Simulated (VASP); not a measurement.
Given:

```yaml
crystal:
  lattice:
    - [0.00000, 2.99706, 2.99706]
    - [2.99706, 0.00000, 2.99706]
    - [2.99706, 2.99706, 0.00000]
  atoms:
    - { symbol: Pb, position: [0.00000, 0.00000, 0.00000] }
    - { symbol: F, position: [0.25000, 0.25000, 0.25000] }
    - { symbol: F, position: [0.75000, 0.75000, 0.75000] }
```

All values below come from PBE GGA, VASP's PBE PAW potentials (set 64) (plane waves; VASP). Run with 600 eV cut-off, 6×6×6 Γ-centred mesh, Gaussian smearing of 0.050 eV, potentials Pb_d F.

Stress in GPa, positive for a compressed cell; the cube axes lie along x, y and z, and the ions stay on their sites.

```
strain                                      σxx    σyy    σzz
----------------------------------------  -----  -----  -----
none                                      -0.02  -0.02  -0.02
εxx = +0.5 %, εyy = +0.5 %, εzz = +0.5 %  -0.99  -0.99  -0.99
εxx = -1.5 %, εzz = -1.5 %                 2.43   1.63   2.43
εxx = -1.5 %, εyy = -1.5 %, εzz = -1.5 %   3.39   3.39   3.39
εzz = +1.0 %                              -0.50  -0.50  -1.04
```

### Question
Fit C11 and C12 to these rows, and predict the stress for εzz = -3.0 %.

### Answer
Least squares on Δσ_i = −C11 ε_i − C12 (ε_j + ε_k) over all components shown gives C11 = 110 GPa and C12 = 56 GPa, and so σxx, σyy, σzz = 1.66, 1.66, 3.27 GPa. The run gave 1.63, 1.63, 3.23 GPa; the difference holds the non-linear terms and numerical noise.

Left out are shears, moved atoms, failed runs and, from the fit, strains over 2.5 %.

The compound is PbF2 in the fluorite structure, the β form.
